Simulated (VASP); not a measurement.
Computed with LDA (Ceperley-Alder, Perdew-Zunger), VASP's LDA PAW potentials (set 64) (plane waves; VASP).

Input for VASP

### KPOINTS
```
K-points
0
gamma
  4 5 5
0 0 0
```

### INCAR
```
SYSTEM = Si
PREC = Accurate
ENCUT = 400
EDIFF = 1E-6
NELM = 100
ALGO = Normal
LREAL = .FALSE.
LASPH = .TRUE.
ISMEAR = 0
SIGMA = 0.05
LWAVE = .FALSE.
LCHARG = .FALSE.
IBRION = 2
ISIF = 3
NSW = 60
EDIFFG = -0.02
```

POSCAR:
```
Si
1.0
  5.3541877277   0.0000000000   0.0000000000
  0.0000000000   3.8401202904   0.0000000000
  0.0000000000   0.0000000000   3.8401202904
Si
4
Cartesian
  5.3541877277   0.0000000000   0.0000000000
  1.3385469319   3.8401202904   1.9200601452
  2.6770938639   1.9200601452   1.9200601452
  4.0156407958   1.9200601452   0.0000000000
```

POTCAR, in this order: Si (LDA.64 set). Program: vasp_std.

Question: What does the run give for the energy per atom (σ→0), volume per atom?

Answer: 
```json
{
  "energy per atom (σ→0)": "-573.9 kJ/mol of atoms",
  "volume_per_atom": "19.70 Å^3/atom"
}
```

**OSZICAR**
```
...
DAV:   4    -0.237924455555E+02    0.69501E-07   -0.58409E-07   296   0.536E-03
   2 F= -.23792446E+02 E0= -.23792446E+02  d E =-.647684E-03
       N       E                     dE             d eps       ncg     rms          rms(c)
DAV:   1    -0.237925568094E+02   -0.11118E-03   -0.42529E-03   476   0.398E-01    0.272E-02
DAV:   2    -0.237925709710E+02   -0.14162E-04   -0.18270E-04   496   0.885E-02    0.159E-02
DAV:   3    -0.237925694055E+02    0.15655E-05   -0.46204E-06   528   0.141E-02    0.454E-03
DAV:   4    -0.237925693531E+02    0.52383E-07   -0.37420E-07   264   0.429E-03
   3 F= -.23792569E+02 E0= -.23792569E+02  d E =-.771482E-03
```

The compound is Si in the diamond structure. This run relaxes it. Symmetry was kept, so distortions that lower it aren't found. The start is the result of an earlier pass.
